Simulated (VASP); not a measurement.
## A VASP 6.6.1 single-point calculation on LuSb

INCAR

```
LCHARG = .FALSE.
LWAVE = .FALSE.
EDIFF = 1E-7
PREC = Low
IBRION = -1
ISMEAR = -1
ENCUT = 520
LREAL = .FALSE.
SIGMA = 0.02
GGA = PE
NSW = 0
LASPH = .TRUE.
NBANDS = 14
NELM = 62
ISIF = 2
```

KPOINTS

```
KPOINTS created by Atomic Simulation Environment
0
Gamma
6 6 6
0 0 0
```

POSCAR

```
Lu Sb
 1.0000000000000000
     0.0000000000000000    3.4020389097477972    3.4020389097477972
     3.4020389097477972    0.0000000000000000    3.4020389097477972
     3.4020389097477972    3.4020389097477972    0.0000000000000000
 Lu  Sb
   1   1
Cartesian
  0.0000000000000000  0.0000000000000000  0.0000000000000000
  1.7010194548738986  1.7010194548738986  1.7010194548738986
```

The recommended PBE PAW datasets give the neutral cell 14 valence electrons.

Command

```
mpirun -np 1 vasp_std
```

OSZICAR

```
N       E                     dE             d eps       ncg     rms          rms(c)
DAV:   1     0.416601004588E+02    0.41660E+02   -0.60257E+03   672   0.894E+02
DAV:   2    -0.790185041106E+01   -0.49562E+02   -0.46009E+02   768   0.337E+02
DAV:   3    -0.100832384135E+02   -0.21814E+01   -0.21682E+01   660   0.451E+01
DAV:   4    -0.101082923800E+02   -0.25054E-01   -0.25041E-01   680   0.403E+00
DAV:   5    -0.101091008453E+02   -0.80847E-03   -0.80843E-03   624   0.703E-01    0.176E+01
DAV:   6    -0.966309100284E+01    0.44601E+00   -0.66225E-01   750   0.851E+00    0.113E+01
DAV:   7    -0.964536166647E+01    0.17729E-01   -0.45120E-01   808   0.750E+00    0.192E+00
DAV:   8    -0.963409264467E+01    0.11269E-01   -0.68936E-02   808   0.327E+00    0.311E-01
DAV:   9    -0.963426249132E+01   -0.16985E-03   -0.31613E-03   780   0.614E-01    0.164E-01
DAV:  10    -0.963452071786E+01   -0.25823E-03   -0.35346E-04   736   0.116E-01    0.596E-02
DAV:  11    -0.963454801445E+01   -0.27297E-04   -0.17434E-04   720   0.162E-01    0.534E-02
DAV:  12    -0.963455362365E+01   -0.56092E-05   -0.15095E-05   732   0.291E-02    0.228E-02
DAV:  13    -0.963455200859E+01    0.16151E-05   -0.56656E-06   774   0.284E-02    0.264E-03
DAV:  14    -0.963455197411E+01    0.34476E-07   -0.49824E-07   726   0.707E-03
   1 F= -.96345520E+01 E0= -.96345520E+01  d E =-.379713E-11
```

Standard output (part)

```
POSCAR found type information on POSCAR LuSb
 POSCAR found :  2 types and       2 ions
 LDA part: xc-table for (Slater+PW92), standard interpolation
 POSCAR, INCAR and KPOINTS ok, starting setup
 WAVECAR not read
 entering main loop
```

From OUTCAR

```
k-points           NKPTS =     16   k-points in BZ     NKDIM =     16   number of bands    NBANDS=     14

   NELECT =      14.0000    total number of electrons

   dimension x,y,z NGX =    28 NGY =   28 NGZ =   28
   dimension x,y,z NGXF=    28 NGYF=   28 NGZF=   28

  energy-cutoff  :      520.00
  volume of cell :       78.75
      direct lattice vectors                 reciprocal lattice vectors
     0.000000000  3.402038910  3.402038910    -0.146970688  0.146970688  0.146970688
     3.402038910  0.000000000  3.402038910     0.146970688 -0.146970688  0.146970688
     3.402038910  3.402038910  0.000000000     0.146970688  0.146970688 -0.146970688

 k-points in reciprocal lattice and weights: KPOINTS created by Atomic Simulation Env
   0.00000000  0.00000000  0.00000000       0.005
   0.16666667  0.00000000  0.00000000       0.037
   0.33333333  0.00000000  0.00000000       0.037
   0.50000000  0.00000000  0.00000000       0.019
   0.16666667  0.16666667  0.00000000       0.028
   0.33333333  0.16666667  0.00000000       0.111
   0.50000000  0.16666667  0.00000000       0.111
  -0.33333333  0.16666667  0.00000000       0.111
   ...

 E-fermi :   2.0929

 k-point     1 :       0.0000    0.0000    0.0000
  band No.  band energies     occupation
      1     -24.8932      2.00000
      2     -24.8931      2.00000
      3     -24.8931      2.00000
      4      -6.5345      2.00000
      5       1.2378      2.00000
      6       1.2378      2.00000
      7       1.2378      2.00000
      8       4.4116      0.00000
      9       4.8206      0.00000
     10       4.8206      0.00000
     11       8.3218      0.00000
     12       8.3218      0.00000
     13       8.3218      0.00000
     14       8.9613      0.00000

 k-point     2 :       0.1667    0.0000    0.0000
  band No.  band energies     occupation
      1     -24.8978      2.00000
      2     -24.8939      2.00000
      3     -24.8938      2.00000
      4      -6.3753      2.00000
      5       0.6539      2.00000
      6       1.3010      2.00000
      7       1.3010      2.00000
      8       4.7095      0.00000
      9       4.7095      0.00000
     10       5.2980      0.00000
     11       6.8860      0.00000
     12       8.0985      0.00000
     13       8.0985      0.00000
     14       8.6249      0.00000

 k-point     3 :       0.3333    0.0000    0.0000
  band No.  band energies     occupation
      1     -24.9072      2.00000
      2     -24.8954      2.00000
      3     -24.8953      2.00000
      4      -6.0214      2.00000
      5      -0.1439      2.00000
      6       1.4030      2.00000
      7       1.4031      2.00000
      8       4.7735      0.00000
      9       4.7735      0.00000
     10       5.1026      0.00000
     11       6.3775      0.00000
     12       7.0651      0.00000
     13       7.0651      0.00000
     14       9.1382      0.00000

 k-point     4 :       0.5000    0.0000    0.0000
  band No.  band energies     occupation
      1     -24.9119      2.00000
      2     -24.8961      2.00000
      3     -24.8960      2.00000
      4      -5.8214      2.00000
      5      -0.4730      2.00000
      6       1.4385      2.00000
      7       1.4385      2.00000
      8       4.4465      0.00000
      9       5.0669      0.00000
     10       5.0669      0.00000
     11       6.3371      0.00000
     12       6.3371      0.00000
     13       6.4535      0.00000
     14      10.5999      0.00000

 ...

  Total        0.3436929      0.3436929      0.3436929      0.0000000     -0.0000000      0.0000000
  in kB        6.9925138      6.9925138      6.9925138      0.0000000     -0.0000000      0.0000000
  external PRESSURE =       6.9925138 kB  Pullay stress =       0.0000000 kB

 POSITION                                       TOTAL-FORCE (eV/Angst)
 -----------------------------------------------------------------------------------
      0.00000      0.00000      0.00000        -0.000000     -0.000000     -0.000000
      1.70102      1.70102      1.70102         0.000000      0.000000      0.000000
 -----------------------------------------------------------------------------------
    total drift:                               -0.000033     -0.000033     -0.000030

  FREE ENERGIE OF THE ION-ELECTRON SYSTEM (eV)
  ---------------------------------------------------
  free  energy   TOTEN  =        -9.6345519741 eV

  energy  without entropy=       -9.6345519741  energy(sigma->0) =       -9.63455197
```

It converged. Results: gap between bands v and c on the k mesh 1.54 eV; least direct gap on the k mesh 1.54 eV; pressure 0.7 GPa. Band v is the last that the valence electrons fill when counted band by band, and c is the next.

On sound settings PBE gives a gap of 1.54 eV on its mesh and a pressure of 0.7 GPa for the intended cell.

The run took about 14 s on one core of a shared host (Intel Xeon Platinum 8488C) and held 0.13 GiB at most.
